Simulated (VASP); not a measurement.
This VASP 6.6.1 run on RbPt2 needs a look.

File INCAR:

```
PREC = Accurate
EDIFF = 1E-6
ISMEAR = -1
SIGMA = 0.05
LREAL = False
LASPH = True
NELM = 53
ALGO = Normal
ISIF = 2
LWAVE = False
LCHARG = False
GGA = PE
ENCUTT = 520
```

KPOINTS

```
Automatic mesh
0
Gamma
  5 5 5
```

The input POSCAR:

```
RbPt2
1.0
    0.0000000000      3.9835600000      3.9835600000
    3.8242176000      0.0000000000      3.9835600000
    3.8242176000      3.9835600000      0.0000000000
Rb Pt
2 4
Direct
    0.0000000000      0.0000000000      0.0000000000
    0.2500000000      0.2500000000      0.2500000000
    0.6250000000      0.6250000000      0.6250000000
    0.1250000000      0.6250000000      0.6250000000
    0.6250000000      0.1250000000      0.6250000000
    0.6250000000      0.6250000000      0.1250000000
```

Potentials or basis: VASP PAW PBE potentials, release 64 (Rb_sv, Pt).

Command:

```console
$ cat potpaw_PBE.64/Rb_sv/POTCAR potpaw_PBE.64/Pt/POTCAR > POTCAR
$ mpirun -np 1 vasp_std > vasp.out
```

OUTCAR:

```text
PREC = Accurate
   EDIFF = 1E-6
   ISMEAR = -1
   LREAL = False
   LASPH = True
   NELM = 53
   ISIF = 2
   GGA = PE
   ENCUTT = 520

 ion  position               nearest neighbor table
   1  0.000  0.000  0.000-   3 3.20   4 3.20   5 3.20   6 3.20   4 3.29   5 3.29   3 3.29   4 3.29
                             6 3.29   3 3.29   5 3.29   6 3.29   2 3.40   2 3.40   2 3.40   2 3.40
   2  0.250  0.250  0.250-   4 3.20   3 3.20   6 3.20   5 3.20   4 3.29   5 3.29   3 3.29   4 3.29
                             6 3.29   3 3.29   5 3.29   6 3.29   1 3.40   1 3.40   1 3.40   1 3.40
   3  0.625  0.625  0.625-   5 2.76   6 2.76   6 2.76   5 2.76   4 2.82   4 2.82   1 3.20   2 3.20
                             1 3.29   2 3.29   1 3.29   2 3.29
[... 211 lines left out ...]
  external PRESSURE =      23.7429287 kB  Pullay stress =       0.0000000 kB

 VOLUME and BASIS-vectors are now :
 -----------------------------------------------------------------------------
  energy-cutoff  :      230.28
  volume of cell :      121.37
      direct lattice vectors                 reciprocal lattice vectors
     0.000000000  3.983560000  3.983560000    -0.130745698  0.125515870  0.125515870
     3.824217600  0.000000000  3.983560000     0.130745698 -0.125515870  0.125515870
     3.824217600  3.983560000  0.000000000     0.130745698  0.125515870 -0.125515870

 POSITION                                       TOTAL-FORCE (eV/Angst)
 -----------------------------------------------------------------------------------
      0.00000      0.00000      0.00000         0.000000      0.000000      0.000000
      1.91211      1.99178      1.99178        -0.000000     -0.000000     -0.000000
      4.78027      4.97945      4.97945        -0.000000     -0.000000     -0.000000
      4.78027      2.98767      2.98767        -0.000000     -0.000000     -0.000000
      2.86816      4.97945      2.98767        -0.000000     -0.000000     -0.000000
      2.86816      2.98767      4.97945        -0.000000     -0.000000     -0.000000
 -----------------------------------------------------------------------------------
    total drift:                                0.000000     -0.000000      0.000000

  FREE ENERGIE OF THE ION-ELECTRON SYSTEM (eV)
  ---------------------------------------------------
  free  energy   TOTEN  =       -26.2468261513 eV

  energy  without entropy=      -26.2171937436  energy(sigma->0) =      -26.23200995
```

On the terminal:

```text
POSCAR found type information on POSCAR RbPt
 POSCAR found :  2 types and       6 ions
 scaLAPACK will be used
 LDA part: xc-table for (Slater+PW92), standard interpolation
 POSCAR, INCAR and KPOINTS ok, starting setup
 FFT: planning ... GRIDC
 FFT: planning ... GRID_SOFT
 FFT: planning ... GRID
 WAVECAR not read
 entering main loop
```

**Question.** How did it end, and where is the flaw?

**Answer.** The run converged. The input holds a flaw that was put in on purpose: misspelt tag (ENCUT = left out; ENCUTT = 520). The program doesn't stop on it, so the numbers can't be trusted though the run ends normally.

The PBE single point behind this (6 atoms in its input) took 13 s of wall time on one MPI rank of Intel Xeon 6975P-C (Granite Rapids). The host was shared with other jobs.
